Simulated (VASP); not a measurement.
```xyz
12
Lattice="3.9464 0.0000 0.0000 0.0000 3.9464 0.0000 0.0000 0.0000 26.9400" Properties=species:S:1:pos:R:3 pbc="T T T"
Ti     0.0000     0.0000     8.5370
Ti     0.0000     0.0000    12.4834
Ti     0.0000     0.0000    16.4298
Pt     1.9732     1.9732     8.5370
Pt     0.0000     1.9732    10.5102
Pt     1.9732     0.0000    10.5102
Pt     1.9732     1.9732    12.4834
Pt     0.0000     1.9732    14.4566
Pt     1.9732     0.0000    14.4566
Pt     1.9732     1.9732    16.4298
Pt     0.0000     1.9732    18.4030
Pt     1.9732     0.0000    18.4030
```

Method: PBE GGA, VASP's PBE PAW potentials (set 64) (plane waves; VASP). Run with PREC = Normal, EDIFF = 1E-5, 400 eV cut-off, 7×7×1 Γ-centred mesh, first-order Methfessel-Paxton smearing of 0.10 eV, potentials Ti_sv Pt.

Problem. The ions are relaxed. Give the cell that the relaxation ends in.

Solution. 
```xyz
12
Lattice="3.9464 0.0000 0.0000 0.0000 3.9464 0.0000 0.0000 0.0000 26.9400" Properties=species:S:1:pos:R:3 pbc="T T T"
Ti     0.0000     0.0000     8.5950
Ti     0.0000     0.0000    12.5487
Ti     0.0000     0.0000    16.5859
Pt     1.9732     1.9732     8.5587
Pt     0.0000     1.9732    10.4862
Pt     1.9732     0.0000    10.4862
Pt     1.9732     1.9732    12.4705
Pt     0.0000     1.9732    14.4326
Pt     1.9732     3.9464    14.4326
Pt     1.9732     1.9732    16.4127
Pt     0.0000     1.9732    18.3154
Pt     1.9732     0.0000    18.3154
```

Problem. How much energy does the relaxation gain?

Solution. The energy (σ→0) changes by -20.9 meV/atom, in 10 ionic steps.

| step | E(σ→0) (eV) | max force (eV/Å) | pressure (GPa) | volume (Å³) |
|---|---|---|---|---|
| 1 | -84.2805 | 1.581 | -2.51 | 419.56 |
| 2 | -84.4571 | 0.810 | -2.08 | 419.56 |
| 3 | -84.4879 | 0.724 | -1.70 | 419.56 |
| 4 | -84.5175 | 0.316 | -1.57 | 419.56 |
| 5 | -84.5229 | 0.169 | -1.46 | 419.56 |
| 6 | -84.5281 | 0.116 | -1.48 | 419.56 |
| 7 | -84.5288 | 0.104 | -1.49 | 419.56 |
| 8 | -84.5304 | 0.059 | -1.39 | 419.56 |
| 9 | -84.5306 | 0.060 | -1.36 | 419.56 |
| 10 | -84.5310 | 0.021 | -1.31 | 419.56 |

The cell is a thin slab with vacuum, built from Pt3Ti (L1_2): (100) face.
